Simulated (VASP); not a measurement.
VASP runs on MnF2 (space group P4_2/mnm) share one base input (PBEsol GGA + U (Dudarev), plane waves, VASP's PBE PAW potentials (set 64)) and change the settings named in each case.

INCAR:
```
SYSTEM = MnF2
PREC = Accurate; ENCUT = 400; LREAL = F
LASPH = T
EDIFF = 1E-6; NELM = 100; ALGO = Normal
LMAXMIX = 4
ISMEAR = 0; SIGMA = 0.05
GGA = PS
ISPIN = 2
LDAUL = 2 -1
LDAUU = 3.9 0
LDAUJ = 0 0
LDAU = T; LDAUTYPE = 2
ISIF = 2
LWAVE = F; LCHARG = F; LORBIT = 11
```

POSCAR:
```
MnF2
1
    4.8730600000     0.0000000000     0.0000000000
    0.0000000000     4.8730600000     0.0000000000
    0.0000000000     0.0000000000     3.3104300000
Mn F
2 4
Direct
  0.5000000000   0.5000000000   0.5000000000
  0.0000000000   0.0000000000   0.0000000000
  0.6951700000   0.6951700000   0.0000000000
  0.3048300000   0.3048300000   0.0000000000
  0.8048300000   0.1951700000   0.5000000000
  0.1951700000   0.8048300000   0.5000000000
```

**KPOINTS**
```
kpoints
0
Gamma
 5 5 7
0 0 0
```

POTCAR, in this order: Mn_pv F (PBE.64 set). Program: vasp_std. The INCAR's line for the spin-polarised start is left out here.

```tsv
change	E(σ→0) (eV/atom)	pressure (GPa)	largest force (eV/Å)	gap on the mesh (eV)
base run	-6.5336	-9.14	0.011	2.22
GGA = PE, LDAU removed, LDAUJ removed, LDAUL removed, LDAUTYPE removed, LDAUU removed, KPOINTS 3×3×4 Γ-centred mesh	-6.5605	-5.88	0.029	1.11
GGA = PE, LDAU removed, LDAUJ removed, LDAUL removed, LDAUTYPE removed, LDAUU removed, KPOINTS 3×3×5 Γ-centred mesh	-6.5589	-6.01	0.029	1.11
GGA = PE, LDAU removed, LDAUJ removed, LDAUL removed, LDAUTYPE removed, LDAUU removed, KPOINTS 4×4×6 Γ-centred mesh	-6.5600	-5.93	0.029	1.11
GGA = PE, LDAU removed, LDAUJ removed, LDAUL removed, LDAUTYPE removed, LDAUU removed, KPOINTS 3×3×4 Γ-centred mesh	-6.5605	-5.88	0.029	1.11
GGA = PE, LDAU removed, LDAUJ removed, LDAUL removed, LDAUTYPE removed, LDAUU removed, KPOINTS 3×3×5 Γ-centred mesh	-6.5589	-6.01	0.029	1.11
GGA = PE, LDAU removed, LDAUJ removed, LDAUL removed, LDAUTYPE removed, LDAUU removed, KPOINTS 4×4×6 Γ-centred mesh	-6.5600	-5.93	0.029	1.11
AEXX = 0.25, GGA = PE, HFSCREEN = 0.2, ISYM = 3, IVDW = 12, LDAU removed, LDAUJ removed, LDAUL removed, LDAUTYPE removed, LDAUU removed, LHFCALC = .TRUE., PRECFOCK = Fast, KPOINTS 3×3×5 Γ-centred mesh (refused)	-	-	-	-
KPOINTS 1×1×1 Γ-centred mesh	-6.0852	-4.61	0.264	-
KPOINTS 1×1×2 Γ-centred mesh	-6.4741	-9.51	0.105	2.23
KPOINTS 2×2×3 Γ-centred mesh	-6.5308	-9.20	0.010	2.22
KPOINTS 3×3×4 Γ-centred mesh	-6.5341	-9.11	0.011	2.22
KPOINTS 3×3×5 Γ-centred mesh	-6.5325	-9.24	0.010	2.22
```
 Energies of different potentials or functionals have different zeros. At this cut-off the stress carries a Pulay error, which pulls relaxed volumes low. The run has a spin-polarised start. The base run ended ferromagnetic (10 μB per cell), whereas real MnF2 orders antiferromagnetically. Other spin orders were not tried in this run.

The structure comes from a computed database's MnF2 entry; how it stands against other phases isn't given here. The cell was not relaxed at this level, and it may have been scaled.
